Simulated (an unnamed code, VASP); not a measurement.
## One calculation of SrBrCl, two programs

```
Sr Cl Br
1.0
     4.45902    0.00000    0.00000
    -2.22951    3.86162    0.00000
     0.00000    0.00000   32.00000
Sr Cl Br
1 1 1
Direct
  0.00000 0.00000 0.50270
  0.33333 0.66667 0.54563
  0.66667 0.33333 0.45166
```

The cell was built by a generator and needn't be a form met in nature.

Alike in both runs: functional PBE; dispersion D3(BJ); k mesh 6 × 6 × 1; occupations gaussian, width 0.02 eV; no spin polarisation.

The unnamed code relaxed the structure, and its values are those at the end. VASP's run is a single point on that final structure, the one shown.

|  | VASP | unnamed code |
| --- | --- | --- |
| version | VASP 6.6.1 | unnamed code |
| potentials or method | VASP PAW PBE potentials, release 64 (Sr_sv, Cl, Br) | scalar-relativistic, plane waves, PAW |
| plane-wave cutoff (eV) | 520 | 420 |
| valence electrons in the cell | 24 | 24 |

```csv
,VASP,unnamed code,unnamed code less VASP
gap on the k mesh at the Fermi level (eV),5.37,5.37,+0.005
least direct gap on the mesh (eV),5.37,5.37,+0.005
rms of the force components (eV/Å),0.009,0.001,-0.0085
```

Expect the measured gap to be larger: semilocal functionals such as PBE lack the derivative discontinuity.
